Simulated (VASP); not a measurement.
Given:

```
ZnF2
1.0
    4.80128     0.00000     0.00000
    0.00000     4.80128     0.00000
    0.00000     0.00000     3.18723
Zn F
2 4
Direct
  0.00000   0.00000   0.00000
  0.50000   0.50000   0.50000
  0.30417   0.30417   0.00000
  0.80417   0.19583   0.50000
  0.19583   0.80417   0.50000
  0.69583   0.69583   0.00000
```

Method: PBE GGA, VASP's PBE PAW potentials (set 64) (plane waves; VASP 6.6.1). Numerical set-up: 600 eV cut-off, 8×8×10 Γ-centred mesh, Gaussian smearing of 0.050 eV, potentials Zn F.

Each row applies one change to this cell, which was relaxed at other settings and keeps the small stress of the first row; at a fixed cut-off the stress holds a Pulay part, so it need not integrate to ΔE exactly. Stress is in GPa, positive when the cell is compressed; gaps are those on the k-mesh, and 0.00 means metallic.

```tsv
change	ΔE (meV/atom)	σxx	σyy	σzz	largest shear component, with its sign (GPa)	largest force (eV/Å)	gap (eV)
none	0.0	-0.12	-0.12	-0.23	0.00	0.005	3.44
biaxial strain of +0.5 % in the xy plane with the ions relaxed	0.1	-1.06	-1.06	-1.03	0.00	0.000	3.43
biaxial strain of -0.5 % in the xy plane with the ions relaxed	0.7	0.88	0.88	0.60	0.00	0.000	3.44
biaxial strain of +1.0 % in the xy plane with the ions relaxed	0.9	-1.94	-1.94	-1.79	0.00	0.001	3.42
biaxial strain of -1.0 % in the xy plane with the ions relaxed	2.1	1.96	1.96	1.50	0.00	0.000	3.44
biaxial strain of +1.5 % in the xy plane with the ions relaxed	2.3	-2.74	-2.74	-2.50	0.00	0.001	3.41
biaxial strain of -1.5 % in the xy plane with the ions relaxed	4.4	3.10	3.10	2.45	0.00	0.003	3.44
biaxial strain of +2.0 % in the xy plane with the ions relaxed	4.4	-3.45	-3.45	-3.15	0.00	0.002	3.40
biaxial strain of -2.0 % in the xy plane with the ions relaxed	?	?	?	?	?	?	?
biaxial strain of +2.5 % in the xy plane with the ions relaxed	?	?	?	?	?	?	?
biaxial strain of -2.5 % in the xy plane with the ions relaxed	11.6	5.62	5.62	4.53	0.00	0.000	3.45
biaxial strain of +3.0 % in the xy plane with the ions relaxed	10.1	-4.72	-4.72	-4.37	0.00	0.003	3.39
biaxial strain of -3.0 % in the xy plane with the ions relaxed	16.7	6.98	6.98	5.65	0.00	0.002	3.46
```

Question: Fill in the missing entries.

Answer: 
- biaxial strain of +2.5 % in the xy plane with the ions relaxed, ΔE (meV/atom): 7.0
- biaxial strain of +2.5 % in the xy plane with the ions relaxed, σxx: -4.13
- biaxial strain of +2.5 % in the xy plane with the ions relaxed, σyy: -4.13
- biaxial strain of +2.5 % in the xy plane with the ions relaxed, σzz: -3.79
- biaxial strain of +2.5 % in the xy plane with the ions relaxed, largest shear component, with its sign (GPa): 0.00
- biaxial strain of +2.5 % in the xy plane with the ions relaxed, largest force (eV/Å): 0.000
- biaxial strain of +2.5 % in the xy plane with the ions relaxed, gap (eV): 3.40
- biaxial strain of -2.0 % in the xy plane with the ions relaxed, ΔE (meV/atom): 7.5
- biaxial strain of -2.0 % in the xy plane with the ions relaxed, σxx: 4.33
- biaxial strain of -2.0 % in the xy plane with the ions relaxed, σyy: 4.33
- biaxial strain of -2.0 % in the xy plane with the ions relaxed, σzz: 3.46
- biaxial strain of -2.0 % in the xy plane with the ions relaxed, largest shear component, with its sign (GPa): 0.00
- biaxial strain of -2.0 % in the xy plane with the ions relaxed, largest force (eV/Å): 0.000
- biaxial strain of -2.0 % in the xy plane with the ions relaxed, gap (eV): 3.44

Failed runs are left out, and for metals the shear rows, which the mesh's noise covers.

The compound is ZnF2 in the rutile structure.
